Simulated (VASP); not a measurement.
Data:

```xyz
3
Lattice="0.0000 2.7659 2.7659 2.7659 0.0000 2.7659 2.7659 2.7659 0.0000" Properties=species:S:1:pos:R:3 pbc="T T T"
Na     1.3829     1.3829     1.3829
Na     4.1488     4.1488     4.1488
O      0.0000     0.0000     0.0000
```

Level of theory: PBEsol GGA, VASP's PBE PAW potentials (set 64) (plane waves; VASP 6.6.1). Run with 520 eV cut-off, 11×11×11 Γ-centred mesh, Gaussian smearing of 0.010 eV, potentials Na_pv O.

**Question.** Predict the energy per atom (σ→0).

**Answer.** 
```yaml
energy per atom (σ→0): -3886 meV/atom
```

The compound is Na2O in the antifluorite structure. It was relaxed first.
